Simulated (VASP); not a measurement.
Computed with PBE GGA, VASP's PBE PAW potentials (set 64) (plane waves; VASP 6.6.1).

The input files of a VASP run:

KPOINTS:
```
Automatic mesh
0
Gamma
11 8 1
0 0 0
```

**INCAR**
```
ISIF=2
PREC=Normal
ENCUT=400   # plane-wave cut-off (eV)
NELMIN=4
LREAL=F   # projection in real space or not
NELM=100   # most electronic steps
LMAXMIX=4   # l cut-off of mixed one-centre charges
LWAVE=T
SYSTEM=Cu(110) slab
NSW=50
EDIFFG=-0.03
ALGO=Normal   # blocked Davidson
LDIPOL=T
IBRION=2
IDIPOL=3
GGA=PE   # PBE
DIPOL=0.5 0.5 0.5
LCHARG=F
SIGMA=0.1
LASPH=T   # aspherical one-centre terms
EDIFF=1E-5   # SCF stop (eV)
ISMEAR=1
```

**POSCAR**
```
Cu(110) slab
1
    2.5678602332    -0.0000000000     0.0000000000
   -0.0000000000     3.6315034510    -0.0000000000
    0.0000000000     0.0000000000    25.3607924640
Cu
8
Direct
  0.0000000000   0.0000000000   0.3228070000
  0.5000000000   0.5000000000   0.3734340000
  0.0000000000   0.0000000000   0.4240600000
  0.5000000000   0.5000000000   0.4746870000
  0.0000000000   0.0000000000   0.5253130000
  0.5000000000   0.5000000000   0.5759400000
  0.0000000000   0.0000000000   0.6265660000
  0.5000000000   0.5000000000   0.6771930000
```

POTCAR, in this order: Cu (PBE.64 set). Program: vasp_std.

The run wrote:

**OSZICAR**
```
       N       E                     dE             d eps       ncg     rms          rms(c)
DAV:   1     0.744657073684E+03    0.74466E+03   -0.33387E+04  3120   0.186E+03
DAV:   2     0.487518848029E+02   -0.69591E+03   -0.67954E+03  3120   0.413E+02
DAV:   3    -0.308113089908E+02   -0.79563E+02   -0.75196E+02  3240   0.194E+02
DAV:   4    -0.343219244724E+02   -0.35106E+01   -0.34420E+01  3420   0.522E+01
DAV:   5    -0.344194602533E+02   -0.97536E-01   -0.97406E-01  3672   0.696E+00    0.203E+01
DAV:   6    -0.308416364300E+02    0.35778E+01   -0.78925E+01  3380   0.127E+02    0.109E+01
DAV:   7    -0.280030958308E+02    0.28385E+01   -0.14588E+01  3704   0.697E+01    0.277E+00
DAV:   8    -0.280450078956E+02   -0.41912E-01   -0.24317E+00  3664   0.391E+01    0.115E+00
DAV:   9    -0.280594555499E+02   -0.14448E-01   -0.67848E-01  3652   0.106E+01    0.175E+00
DAV:  10    -0.280283813037E+02    0.31074E-01   -0.91473E-02  3488   0.881E+00    0.117E+00
DAV:  11    -0.280119965427E+02    0.16385E-01   -0.20873E-01  3468   0.823E+00    0.482E-01
DAV:  12    -0.280082557410E+02    0.37408E-02   -0.36234E-02  3532   0.290E+00    0.163E-01
DAV:  13    -0.280078431376E+02    0.41260E-03   -0.16577E-03  3544   0.116E+00    0.136E-01
DAV:  14    -0.280074812264E+02    0.36191E-03   -0.10605E-03  3636   0.784E-01    0.109E-01
DAV:  15    -0.280073301041E+02    0.15112E-03   -0.36174E-03  3620   0.800E-01    0.870E-02
DAV:  16    -0.280072509515E+02    0.79153E-04   -0.87470E-04  3448   0.520E-01    0.178E-02
DAV:  17    -0.280073815205E+02   -0.13057E-03   -0.16945E-04  3672   0.218E-01    0.263E-02
DAV:  18    -0.280075132095E+02   -0.13169E-03   -0.13641E-04  3432   0.196E-01    0.144E-02
DAV:  19    -0.280075373499E+02   -0.24140E-04   -0.16186E-05  2064   0.943E-02    0.775E-03
DAV:  20    -0.280075865018E+02   -0.49152E-04   -0.30007E-05  2252   0.701E-02    0.968E-03
DAV:  21    -0.280075917103E+02   -0.52086E-05   -0.78865E-06  2024   0.440E-02
   1 F= -.28007592E+02 E0= -.28007096E+02  d E =-.280076E+02
       N       E                     dE             d eps       ncg     rms          rms(c)
DAV:   1    -0.280187767984E+02   -0.11190E-01   -0.72672E+00  3244   0.125E+01    0.254E-01
DAV:   2    -0.280317256545E+02   -0.12949E-01   -0.14270E-01  4744   0.461E+00    0.309E-01
DAV:   3    -0.280306363280E+02    0.10893E-02   -0.92151E-03  3492   0.329E+00    0.155E-01
DAV:   4    -0.280305863947E+02    0.49933E-04   -0.17758E-03  3884   0.730E-01    0.130E-01
DAV:   5    -0.280304267887E+02    0.15961E-03   -0.43765E-04  3480   0.388E-01    0.911E-02
DAV:   6    -0.280303553897E+02    0.71399E-04   -0.74661E-04  5044   0.870E-01    0.551E-02
DAV:   7    -0.280303148734E+02    0.40516E-04   -0.22733E-04  4148   0.688E-01    0.140E-02
DAV:   8    -0.280303205530E+02   -0.56796E-05   -0.85247E-05  3172   0.976E-02
   2 F= -.28030321E+02 E0= -.28030034E+02  d E =-.227288E-01
       N       E                     dE             d eps       ncg     rms          rms(c)
DAV:   1    -0.279915818711E+02    0.38733E-01   -0.35118E+01  3240   0.283E+01    0.586E-01
DAV:   2    -0.280617035731E+02   -0.70122E-01   -0.76941E-01  4740   0.104E+01    0.677E-01
DAV:   3    -0.280556136009E+02    0.60900E-02   -0.39077E-02  3568   0.746E+00    0.338E-01
DAV:   4    -0.280553573478E+02    0.25625E-03   -0.89855E-03  4032   0.165E+00    0.285E-01
DAV:   5    -0.280545462005E+02    0.81115E-03   -0.22779E-03  3480   0.903E-01    0.204E-01
DAV:   6    -0.280540547289E+02    0.49147E-03   -0.39229E-03  5372   0.189E+00    0.117E-01
DAV:   7    -0.280538709263E+02    0.18380E-03   -0.10081E-03  3908   0.147E+00    0.357E-02
DAV:   8    -0.280538870308E+02   -0.16104E-04   -0.40945E-04  3864   0.242E-01    0.277E-02
DAV:   9    -0.280538836696E+02    0.33612E-05   -0.29204E-05  2412   0.823E-02
   3 F= -.28053884E+02 E0= -.28054292E+02  d E =-.462920E-01
       N       E                     dE             d eps       ncg     rms          rms(c)
DAV:   1    -0.280532943149E+02    0.59272E-03   -0.65344E-01  3240   0.373E+00    0.713E-02
DAV:   2    -0.280542995669E+02   -0.10053E-02   -0.10916E-02  4736   0.131E+00    0.795E-02
DAV:   3    -0.280542437177E+02    0.55849E-04   -0.83435E-04  3468   0.967E-01    0.399E-02
DAV:   4    -0.280542398529E+02    0.38649E-05   -0.15106E-04  3700   0.242E-01    0.321E-02
DAV:   5    -0.280542364147E+02    0.34382E-05   -0.42722E-05  2720   0.142E-01
   4 F= -.28054236E+02 E0= -.28054745E+02  d E =-.466447E-01
       N       E                     dE             d eps       ncg     rms          rms(c)
DAV:   1    -0.280543989783E+02   -0.15913E-03   -0.37489E-01  3216   0.291E+00    0.344E-02
DAV:   2    -0.280550115710E+02   -0.61259E-03   -0.62867E-03  4660   0.720E-01    0.410E-02
DAV:   3    -0.280550057854E+02    0.57856E-05   -0.17687E-04  3512   0.283E-01    0.331E-02
DAV:   4    -0.280550008023E+02    0.49831E-05   -0.29112E-05  2000   0.178E-01
   5 F= -.28055001E+02 E0= -.28055495E+02  d E =-.764388E-03
       N       E                     dE             d eps       ncg     rms          rms(c)
DAV:   1    -0.280533456113E+02    0.16602E-02   -0.14241E+00  3208   0.566E+00    0.722E-02
DAV:   2    -0.280557024905E+02   -0.23569E-02   -0.24325E-02  4716   0.134E+00    0.758E-02
DAV:   3    -0.280556420766E+02    0.60414E-04   -0.25991E-04  3860   0.179E-01    0.600E-02
DAV:   4    -0.280555994588E+02    0.42618E-04   -0.22820E-05  2060   0.112E-01    0.448E-02
DAV:   5    -0.280555835150E+02    0.15944E-04   -0.23405E-04  5164   0.311E-01    0.194E-02
DAV:   6    -0.280555782971E+02    0.52179E-05   -0.44391E-05  2240   0.295E-01
   6 F= -.28055578E+02 E0= -.28056065E+02  d E =-.134188E-02
       N       E                     dE             d eps       ncg     rms          rms(c)
DAV:   1    -0.280553773620E+02    0.20615E-03   -0.39089E-01  3236   0.293E+00    0.362E-02
DAV:   2    -0.280560119065E+02   -0.63454E-03   -0.65922E-03  4668   0.782E-01    0.443E-02
DAV:   3    -0.280560086288E+02    0.32776E-05   -0.28733E-04  3496   0.413E-01    0.329E-02
DAV:   4    -0.280560033307E+02    0.52981E-05   -0.49299E-05  2716   0.219E-01
   7 F= -.28056003E+02 E0= -.28056537E+02  d E =-.425034E-03
```

File OUTCAR:
```
------------------------ aborting loop because EDIFF is reached ----------------------------------------
  FORCE on cell =-STRESS in cart. coord.  units (eV):
  Direction    XX          YY          ZZ          XY          YZ          ZX
  --------------------------------------------------------------------------------------
  Total       -2.1644221     -1.3896622     -0.7940163      0.0000000      0.0000000      0.0000000
  in kB      -14.6633051     -9.4145415     -5.3792201      0.0000000      0.0000000      0.0000000
  external PRESSURE =      -9.8190222 kB  Pullay stress =       0.0000000 kB
  volume of cell :      236.49
      direct lattice vectors                 reciprocal lattice vectors
     2.567860233  0.000000000  0.000000000     0.389429295  0.000000000  0.000000000
     0.000000000  3.631503451  0.000000000     0.000000000  0.275368043  0.000000000
     0.000000000  0.000000000 25.360792464     0.000000000  0.000000000  0.039430944
 POSITION                                       TOTAL-FORCE (eV/Angst)
 -----------------------------------------------------------------------------------
      0.00000      0.00000      8.26259         0.000000      0.000000      0.013436
      1.28393      1.81575      9.42114         0.000000      0.000000      0.022871
      0.00000      0.00000     10.76536         0.000000      0.000000     -0.005954
      1.28393      1.81575     12.02512         0.000000      0.000000      0.023323
      0.00000      0.00000     13.33567         0.000000      0.000000     -0.023323
      1.28393      1.81575     14.59543         0.000000      0.000000      0.005954
      0.00000      0.00000     15.93965         0.000000      0.000000     -0.022871
      1.28393      1.81575     17.09821         0.000000      0.000000     -0.013436
 -----------------------------------------------------------------------------------
    total drift:                                0.000000      0.000000      0.000000
  FREE ENERGIE OF THE ION-ELECTRON SYSTEM (eV)
  ---------------------------------------------------
  free  energy   TOTEN  =       -28.0560033307 eV

  energy  without entropy=      -28.0576034191  energy(sigma->0) =      -28.05653669

 reached required accuracy - stopping structural energy minimisation
```
(Selected blocks of OUTCAR.)

CONTCAR:
```
Cu(110) slab
   1.00000000000000
     2.5678602331999998    0.0000000000000000    0.0000000000000000
     0.0000000000000000    3.6315034509999999    0.0000000000000000
     0.0000000000000000    0.0000000000000000   25.3607924639999993
  Cu
     8
Direct
     0.0000000000000000    0.0000000000000000    0.3258015405122486
     0.5000000000000000    0.5000000000000000    0.3714843937880303
     0.0000000000000000    0.0000000000000000    0.4244882635189343
     0.5000000000000000    0.5000000000000000    0.4741618328924326
     0.0000000000000000    0.0000000000000000    0.5258381671075673
     0.5000000000000000    0.5000000000000000    0.5755117364810657
     0.0000000000000000    0.0000000000000000    0.6285156062119696
     0.5000000000000000    0.5000000000000000    0.6741984594877514
```

The cell is a thin slab with vacuum, built from Cu (fcc): (110) face.
